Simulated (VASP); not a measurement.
The system is GaF.

```xyz
2
Lattice="0.0000 2.5770 2.5770 2.5770 0.0000 2.5770 2.5770 2.5770 0.0000" Properties=species:S:1:pos:R:3 pbc="T T T"
Ga    1.2885    1.2885    1.2885
F     0.0000    0.0000    0.0000
```

The cell was built by a generator and needn't be a form met in nature.

* Program: VASP 6.6.1
* Task: relaxation of cell and atoms
* Functional: PBEsol
* Dispersion: rVV10
* Potentials or basis: VASP PAW PBE potentials, release 64 (Ga_d, F)
* Cutoff: 600 eV
* k mesh: 9 × 9 × 9
* Occupations: fermi-dirac, width 0.05 eV
* Spin: no spin polarisation

At the start: pressure 10.3 GPa; volume 17.11 Å³/atom.

Q: Where does the relaxation end?

A: Over 4 steps the energy falls by 106.8 meV/atom and the volume is 21.06 Å³/atom (+23.0 %); space group F-43m (No. 216, to 0.05 Å).

The path:
| step | energy change (eV) | largest force (eV/Å) | pressure (GPa) | volume (Å³) |
| --- | --- | --- | --- | --- |
| 1 | 0.0000 | 0.0000 | 10.33 | 34.23 |
| 2 | -0.2016 | 0.0000 | 1.87 | 39.99 |
| 3 | -0.2130 | 0.0000 | -0.39 | 42.59 |
| 4 | -0.2136 | 0.0000 | -0.04 | 42.11 |

Final structure:
```cif
data_structure
_symmetry_space_group_name_H-M 'P 1'
_symmetry_Int_Tables_number 1
_cell_length_a 3.9052
_cell_length_b 3.9052
_cell_length_c 3.9052
_cell_angle_alpha 60.000
_cell_angle_beta 60.000
_cell_angle_gamma 60.000
_cell_volume 42.11
loop_
_atom_site_label
_atom_site_type_symbol
_atom_site_fract_x
_atom_site_fract_y
_atom_site_fract_z
_atom_site_occupancy
Ga1 Ga 0.25000 0.25000 0.25000 1
F1 F 0.00000 0.00000 0.00000 1
```

Caveat: the volume moved by over 15 % at a fixed basis, so the end points are rough; the PAW data sets were made with another functional, which shifts forces and pressure a little.

The VASP run behind this (2 atoms in its input) took 2.9 min of wall time on one MPI rank of AMD EPYC 7R13 (Zen 3). Command: `mpirun -np 1 vasp_std > vasp.out`. The host was shared with other jobs.
